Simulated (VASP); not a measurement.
Method: revPBE GGA, VASP's PBE PAW potentials (set 64) (plane waves; VASP 6.6.1).

A VASP calculation is set up with these files.

**POSCAR**
```
TiS2
1
    1.7237536547    -2.9856292927     0.0000000000
    1.7237536547     2.9856292927     0.0000000000
    0.0000000000     0.0000000000     7.2310891929
Ti S
1 2
Direct
  0.0000000000   0.0000000000   0.0000000000
  0.3333330000   0.6666670000   0.1959859708
  0.6666670000   0.3333330000   0.8040140292
```

KPOINTS:
```
Automatic mesh
0
Gamma
7 7 3
0 0 0
```

**INCAR**
```
ALGO  =  Normal
EDIFF  =  1E-7
EDIFFG  =  -0.01
ENCUT  =  520
GGA  =  RE
IBRION  =  2
ISIF  =  4
ISMEAR  =  0
LASPH  =  .TRUE.
LCHARG  =  .FALSE.
LMAXMIX  =  4
LREAL  =  .FALSE.
LWAVE  =  .FALSE.
NELM  =  100
NSW  =  30
PREC  =  Accurate
SIGMA  =  0.05
SYSTEM  =  TiS2
```

POTCAR, in this order: Ti_sv S (PBE.64 set). Program: vasp_std.

Question: What will the output report for the number of irreducible k-points (NKPTS), largest plane-wave count, number of space-group operations, FFT grid (NGX, NGY, NGZ)?

Answer: 
```
Property                                      Result
--------------------------------------  ------------
number of irreducible k-points (NKPTS)            20
largest plane-wave count                        2024
number of space-group operations                  12
FFT grid (NGX, NGY, NGZ)                28 × 28 × 54
```

The compound is TiS2 in the 1T layered structure. This run relaxes it. Symmetry was kept, so distortions that lower it aren't found.
